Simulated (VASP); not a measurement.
A run of VASP 6.6.1 is set up as follows.

Contents of INCAR:

```
PREC = Accurate ; ENCUT = 520
EDIFF = 1E-6 ; ISMEAR = 0
SIGMA = 0.02 ; LREAL = False
LASPH = True ; NELM = 100
ALGO = Normal ; ISIF = 2
LWAVE = False ; LCHARG = False
LDIPOL = True ; IDIPOL = 3
DIPOL = 0.5 0.5 0.500 ; GGA = PE
IVDW = 12 ; NBANDS = 12
```

File KPOINTS:

```
Automatic mesh
0
Gamma
  9 9 1
```

Contents of POSCAR:

```
AsP
1.0
    3.5606682449      0.0000000000      0.0000000000
   -1.7803341224      3.0836291546      0.0000000000
    0.0000000000      0.0000000000     28.0000000000
P As
1 1
Direct
    0.3333333333      0.6666666667      0.5230567746
    0.6666666667      0.3333333333      0.4769432254
```

Potentials or basis: VASP PAW PBE potentials, release 64 (P, As).

Launch:

```sh
$ cat potpaw_PBE.64/P/POTCAR potpaw_PBE.64/As/POTCAR > POTCAR
$ mpirun -np 1 vasp_std > vasp.out
```

What does it give for the band gap on the k mesh?

1.76 eV, indirect (least direct gap 2.03 eV).

What does it give for the largest force?

0.029 eV/Å.

Estimate the dispersion energy per atom.

-0.195 eV.

Forces on the atoms (eV/Å):
```
P    0.000  0.000  0.029
As   0.000  0.000 -0.029
```

Run time: the PBE+D3(BJ) single point behind this (2 atoms in its input) needed 42 s on one MPI rank of Intel Xeon 6975P-C (Granite Rapids). The host was shared with other jobs.
